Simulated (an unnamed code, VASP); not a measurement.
# Cross-check of HfC between VASP and the unnamed code, part 2 of 2

Aim: how closely do two programs agree when they are given the same cell, functional and k mesh? The cell is generated by rule, not measured, and may not be a known phase. The cell is taken from a series of runs on this material, whose earlier steps may have relaxed, scaled, displaced or heated it; both programs get it as it stands.

VASP 6.6.1 and the unnamed code.

So far. Step 2 (VASP: single point, PBEsol, pair 1): The run ends at a pressure of 23.71 GPa, with forces up to 0.82 eV/Å. Step 3 (unnamed code: single point, PBEsol, pair 1): The run ends at a pressure of 24.11 GPa, with forces up to 0.75 eV/Å.

The structure was built from a prototype and need not be the compound's stable phase.

## (6) the unnamed code: single point, PBEsol, pair 2

Level of this step: the unnamed code beside VASP: Kohn-Sham DFT, plane waves, PBEsol (unnamed code).

The same cell, functional, mesh and smearing now go to the unnamed code, which takes its cutoff from its data sets.

The cell is taken from a series of runs on this material, whose earlier steps may have relaxed, scaled, displaced or heated it; both programs get it as it stands.

File input.yaml:

```yaml
crystal:
  lattice:
    - [-2.8687710495, 0.0, 0.0]
    - [0.0, 0.0, -5.7375420989]
    - [0.0, -5.7375420989, -2.8687710495]
  atoms:
    - { symbol: Hf, position: [1.0, 0.5, 0.0] }
    - { symbol: Hf, position: [1.0, 0.0, 0.0] }
    - { symbol: Hf, position: [1.0, 0.25, 0.5] }
    - { symbol: Hf, position: [1.0, 0.75, 0.5] }
    - { symbol: C, position: [0.4721134944, 0.625, 0.25] }
    - { symbol: C, position: [0.5278865056, 0.125, 0.25] }
    - { symbol: C, position: [0.5278865056, 0.375, 0.75] }
    - { symbol: C, position: [0.4721134944, 0.875, 0.75] }
kpoints:
  mp_grid: { grid: [12, 8, 8] }
hamiltonian:
  xc: pbesol
scf:
  occupations: { method: methfessel_paxton, width: 0.2 }
output:
  forces: true
  stress: true
  eigenvalues: true
```

On the command line:

```console
$ dft run input.yaml --threads 4 --pin off --max-ram 7168MiB --backend cpu --events-out ev --progress --plain --runs-dir out
```

Numbers of over 12 decimals in the logs are rounded to 6 here.

The program printed:

```text
[...]
Crystal: 8 atoms, lattice volume = 94.438 Å³
Basis set: ecut = 420 eV, 1859 PW (Γ), exchange–correlation on 40×80×90 points (8 copies of the dense FFT grid, shifted against one another)
Bands: 72, of which v1, the nominal top of the filled ones, is band 60 counted from 1 (59 counted from 0)
Symmetry: 8 space group operations
[...]
k-points: 147 of 768
[...]
k-point 0: bands = [... 56 lower, 20.7235, 20.9600, 21.6177, 21.7284, 21.8870, 21.9008, 22.9069, 22.9695, ... 8 higher]
  k-point 1: bands = [... 56 lower, 20.7940, 20.8905, 21.2916, 21.6410, 21.8680, 22.1533, 22.7932, 22.8690, ... 8 higher]
  k-point 2: bands = [... 56 lower, 20.9058, 20.9973, 21.0372, 21.3062, 21.5002, 22.4890, 22.5650, 22.6491, ... 8 higher]
  k-point 146: bands = [... 56 lower, 19.7813, 21.4827, 21.5198, 21.5900, 21.9383, 23.7756, 23.8174, 23.8370, ... 8 higher]
[key lines of the parts left out:]
SCF converged after 8 iterations
Free energy (F): -63376.121804 eV
Fermi energy:    21.774230 eV
P = ⅓ Tr σ = 0.4130 GPa (4.130 kbar)
```

Run time: 15 s. Hardware: 4 threads of Arm Neoverse V2, shared host; peak memory 0.95 GiB.

The run ends at a pressure of 0.41 GPa, with forces up to 0.14 eV/Å.

## (7) Differences

What differs besides the data sets and the points named for the pairs above, as far as they apply: the data sets hold 120 valence electrons in the unnamed code (on its default PAW (the set named soft_2) files) and 56 in VASP. Total energies have different zeros and are not compared.

Both answers:

```
      quantity  unnamed  VASP  difference
pressure (GPa)    0.41  -0.88       +1.29
```

Forces (eV/Å; atoms numbered as in POSCAR):

| atom | unnamed code x, y, z | VASP x, y, z |
| --- | --- | --- |
| Hf1 | 0.000, 0.000, 0.000 | 0.000, 0.000, 0.000 |
| Hf2 | 0.000, 0.000, 0.000 | 0.000, 0.000, 0.000 |
| Hf3 | 0.000, 0.000, 0.000 | 0.000, 0.000, 0.000 |
| Hf4 | 0.000, 0.000, 0.000 | 0.000, 0.000, 0.000 |
| C5 | 0.131, -0.058, 0.000 | 0.124, -0.057, 0.000 |
| C6 | -0.131, -0.058, 0.000 | -0.124, -0.057, 0.000 |
| C7 | -0.131, 0.058, 0.000 | -0.124, 0.057, 0.000 |
| C8 | 0.131, 0.058, 0.000 | 0.124, 0.057, 0.000 |

The forces differ by 2.9 meV/Å r.m.s., which is 5.2 % of the r.m.s. force of 0.056 eV/Å (both taken over all components). VASP's last cycles still show a density residual of 1e-02, so its state may not be settled.

## (8) the unnamed code: single point, PBEsol, pair 3

A single point takes one fixed geometry, so differences don't come from the geometry; what else differs is listed under the comparison.

The cell is taken from a series of runs on this material, whose earlier steps may have relaxed, scaled, displaced or heated it; both programs get it as it stands.

input.yaml, the sections that differ from step 6:

```yaml
crystal:
  lattice:
    - [-2.8687710495, 0.0, 0.0]
    - [0.0, 0.0, -5.7375420989]
    - [0.0, -5.7375420989, -2.8687710495]
  atoms:
    - { symbol: Hf, position: [1.0, 0.5, 0.0] }
    - { symbol: Hf, position: [1.0, 0.0, 0.0] }
    - { symbol: Hf, position: [1.0, 0.25, 0.5] }
    - { symbol: Hf, position: [1.0, 0.75, 0.5] }
    - { symbol: C, position: [0.4511986152, 0.625, 0.25] }
    - { symbol: C, position: [0.5488013848, 0.125, 0.25] }
    - { symbol: C, position: [0.5488013848, 0.375, 0.75] }
    - { symbol: C, position: [0.4511986152, 0.875, 0.75] }
# kpoints, hamiltonian, scf, output: as in step 6
```

The program printed:

```text
[...]
Crystal: 8 atoms, lattice volume = 94.438 Å³
Basis set: ecut = 420 eV, 1859 PW (Γ), exchange–correlation on 40×80×90 points (8 copies of the dense FFT grid, shifted against one another)
Bands: 72, of which v1, the nominal top of the filled ones, is band 60 counted from 1 (59 counted from 0)
Symmetry: 8 space group operations
[...]
k-points: 147 of 768
[...]
k-point 0: bands = [... 56 lower, 20.8294, 20.9483, 21.6081, 21.8513, 21.8872, 21.9166, 22.8194, 22.9997, ... 8 higher]
  k-point 1: bands = [... 56 lower, 20.8613, 20.8985, 21.4147, 21.6172, 21.8494, 22.1870, 22.7041, 22.9244, ... 8 higher]
  k-point 2: bands = [... 56 lower, 20.8241, 21.0946, 21.2165, 21.2872, 21.4916, 22.3989, 22.5507, 22.6198, ... 8 higher]
  k-point 146: bands = [... 56 lower, 19.8075, 21.4115, 21.5107, 21.5261, 21.9893, 23.7985, 23.8161, 23.8542, ... 8 higher]
[key lines of the parts left out:]
SCF converged after 8 iterations
Free energy (F): -63376.160824 eV
Fermi energy:    21.785661 eV
P = ⅓ Tr σ = 1.4505 GPa (14.505 kbar)
```

Run time: 15 s. Hardware: 4 threads of Arm Neoverse V2, shared host; peak memory 0.96 GiB.

The run ends at a pressure of 1.45 GPa, with forces up to 0.23 eV/Å.

## (9) VASP: single point, PBEsol, pair 3

The same cell, functional, mesh and smearing now go to VASP, with its own data sets.

File INCAR:

```
SYSTEM = HfC
PREC = Accurate
ENCUT = 600
EDIFF = 1E-06
NELM = 120
ISMEAR = 1
SIGMA = 0.2
LREAL = .FALSE.
ALGO = Normal
GGA = PS
NBANDS = 36
LASPH = .TRUE.
LORBIT = 11
LWAVE = .FALSE.
LCHARG = .FALSE.
ISIF = 2
GGA_COMPAT = .FALSE.
KPAR = 2
```

File POSCAR:

```
HfC
1.0
   -2.8687710495      0.0000000000      0.0000000000
    0.0000000000      0.0000000000     -5.7375420989
    0.0000000000     -5.7375420989     -2.8687710495
Hf C
4 4
Direct
    0.0000000000      0.5000000000      0.0000000000
    0.0000000000      0.0000000000      0.0000000000
    0.0000000000      0.2500000000      0.5000000000
    0.0000000000      0.7500000000      0.5000000000
    0.4511986152      0.6250000000      0.2500000000
    0.5488013848      0.1250000000      0.2500000000
    0.5488013848      0.3750000000      0.7500000000
    0.4511986152      0.8750000000      0.7500000000
```

File KPOINTS:

```
Automatic mesh
0
Gamma
12 8 8
0 0 0
```

Potentials, in the order of the species: Hf_pv and C (PBE family, release 64).

On the command line:

```console
$ mpirun -np 2 vasp_std
```

The program printed:

```text
[... set-up lines as in an earlier step ...]
 entering main loop
       N       E                     dE             d eps       ncg     rms          rms(c)
DAV:   1     0.251672435714E+03    0.25167E+03   -0.33118E+04 10592   0.171E+03
DAV:   2    -0.701040562408E+02   -0.32178E+03   -0.31213E+03 12596   0.388E+02
DAV:   3    -0.895371744369E+02   -0.19433E+02   -0.18932E+02 13116   0.642E+01
DAV:   4    -0.898917809216E+02   -0.35461E+00   -0.35366E+00 12804   0.899E+00
[...]
DAV:  13    -0.781943634002E+02   -0.45274E-05   -0.59329E-05 12972   0.339E-02    0.101E-01
DAV:  14    -0.781943448711E+02    0.18529E-04   -0.91011E-05 12152   0.337E-02    0.195E-02
DAV:  15    -0.781943452712E+02   -0.40010E-06   -0.35198E-06 11084   0.982E-03
   1 F= -.78194345E+02 E0= -.78194506E+02  d E =0.481260E-03
```

Parts of OUTCAR (step 9):

```text
  Total       -1.9116016      1.8602020      0.4048075      0.0000000      0.0000000      0.0000000
  in kB      -32.4309973     31.5589852      6.8677026      0.0000000      0.0000000      0.0000000
  external PRESSURE =       1.9985635 kB  Pullay stress =       0.0000000 kB

 POSITION                                       TOTAL-FORCE (eV/Angst)
 -----------------------------------------------------------------------------------
      0.00000      0.00000     -2.86877        -0.000000      0.000000      0.000000
      0.00000      0.00000      0.00000        -0.000000      0.000000     -0.000000
      0.00000     -2.86877     -2.86877        -0.000000     -0.000000     -0.000000
      0.00000     -2.86877     -5.73754        -0.000000      0.000000      0.000000
     -1.29439     -1.43439     -4.30316         0.186822     -0.127224     -0.000000
     -1.57439     -1.43439     -1.43439        -0.186822     -0.127224     -0.000000
     -1.57439     -4.30316     -4.30316        -0.186822      0.127224      0.000000
     -1.29439     -4.30316     -7.17193         0.186822      0.127224      0.000000
 -----------------------------------------------------------------------------------
    total drift:                               -0.000000     -0.000000     -0.000000

  FREE ENERGIE OF THE ION-ELECTRON SYSTEM (eV)
  ---------------------------------------------------
  free  energy   TOTEN  =       -78.1943452712 eV

  energy  without entropy=      -78.1948265315  energy(sigma->0) =      -78.19450569

[... 2 parts as in an earlier step ...]

[... 1 further part left out ...]
[key lines of the parts left out:]
E-fermi :   6.7204
```

The run ends at a pressure of 0.20 GPa, with forces up to 0.23 eV/Å.

## (10) Side by side

What differs besides the data sets and the points named for the pairs above, as far as they apply: the data sets hold 120 valence electrons in the unnamed code (on its default PAW (the set named soft_2) files) and 56 in VASP. Total energies have different zeros and are not compared.

Both answers:

| quantity | unnamed code | VASP | difference |
| --- | --- | --- | --- |
| pressure (GPa) | 1.45 | 0.20 | +1.25 |

Forces (eV/Å; atoms numbered as in POSCAR):

```
atom        unnamed x, y, z           VASP x, y, z
 Hf1    0.000, 0.000, 0.000    0.000, 0.000, 0.000
 Hf2    0.000, 0.000, 0.000    0.000, 0.000, 0.000
 Hf3    0.000, 0.000, 0.000    0.000, 0.000, 0.000
 Hf4    0.000, 0.000, 0.000    0.000, 0.000, 0.000
  C5   0.193, -0.128, 0.000   0.187, -0.127, 0.000
  C6  -0.193, -0.128, 0.000  -0.187, -0.127, 0.000
  C7   -0.193, 0.128, 0.000   -0.187, 0.127, 0.000
  C8    0.193, 0.128, 0.000    0.187, 0.127, 0.000
```

The forces differ by 2.6 meV/Å r.m.s., which is 2.8 % of the r.m.s. force of 0.092 eV/Å (both taken over all components).

## (11) Summary of results

| Quantity | Value |
| --- | --- |
| r.m.s. force difference (single point, PBEsol, pair 1) | 8.4 % of the r.m.s. force |
| difference in pressure (single point, PBEsol, pair 2) | 1.3 GPa |
| difference in pressure (single point, PBEsol, pair 3) | 1.3 GPa |

**Reading.** The r.m.s. force difference is 8.4 % of the r.m.s. force (single point, PBEsol, pair 1), beyond the 3 % picked in this series as the mark of a large difference. The data sets hold unlike numbers of valence electrons (60 in the unnamed code and 32 in VASP and 120 in the unnamed code and 56 in VASP), so part of the differences may come from the potentials. VASP's data sets differ among the pairs, so a change from pair to pair isn't the functional's or the coupling's alone. What causes the difference of the single point, PBEsol, pair 1 pair stays open here. What causes the difference of the single point, PBEsol, pair 2 pair stays open here. What causes the difference of the single point, PBEsol, pair 3 pair stays open here. 3 further pairs of this series are not shown here. Such differences can come from data sets, numerical settings and the points named under the comparisons, not from the functional's error against experiment.

[Lines on the potential files, build, host, timing and source positions are cut from VASP's logs without a mark.]

[Logs are printed without paths, hosts, clocks, repeated set-up lines and the standing remarks that a program may print on its own settings, such as how far it seeks lower states.]

[Hosts, paths, dates, database ids (printed as entryN), source tags and the programs' standing remarks are cut or masked in the printed files.]

[VASP runs that did not converge can be left out without a line of their own.]
